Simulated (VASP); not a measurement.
Computed with LDA (Ceperley-Alder, Perdew-Zunger), VASP's LDA PAW potentials (set 64) (plane waves; VASP).

Input for VASP

File POSCAR:
```
GaSe
1.0
  3.7734400000   0.0000000000   0.0000000000
 -1.8867200000   3.2678950000   0.0000000000
  0.0000000000   0.0000000000  16.5207900000
Ga Se
4 4
Cart
  0.0000000000   0.0000000000   1.2212167968
  0.0000000000   0.0000000000  15.2995732032
  1.8867218867   1.0892972440   7.0400042427
  1.8867218867   1.0892972440   9.4807857573
  1.8867218867   1.0892972440  14.1446047743
  1.8867218867   1.0892972440   2.3761852257
 -0.0000018867   2.1785977560  10.6362498099
 -0.0000018867   2.1785977560   5.8845401901
```

### INCAR
```
! general
SYSTEM =GaSe
PREC   =Accurate
ENCUT  =300   ! plane-wave cut-off (eV)
LREAL  =F   ! projection in real space or not
LASPH  =T

! electronic loop
EDIFF  =1E-6
NELM   =100
ALGO   =Normal
LMAXMIX=4

! smearing
ISMEAR =-1
SIGMA  =0.02   ! width (eV)

! ions
ISIF   =2   ! forces and stress, cell fixed

! output
LWAVE  =F
LCHARG =F
```

KPOINTS:
```
Automatic mesh
0
Gamma
5 5 1
0 0 0
```

POTCAR, in this order: Ga_d Se (LDA.64 set). Program: vasp_std.

Q: What will the output report for the number of irreducible k-points (NKPTS), largest plane-wave count, number of space-group operations, FFT grid (NGX, NGY, NGZ)?

A: 
The number of irreducible k-points (NKPTS) is 5. The largest plane-wave count comes out as 2423 and the number of space-group operations is 12. The FFT grid (NGX, NGY, NGZ) comes out as 24 × 24 × 96.

The structure comes from a computed database's GaSe entry (P-6m2); how it stands against other phases isn't given here. The cell was not relaxed at this level. The run is one of a series of settings (GGA removed, POTCAR Ga_d Se (LDA.64 set) against the base run), some of them coarse on purpose.
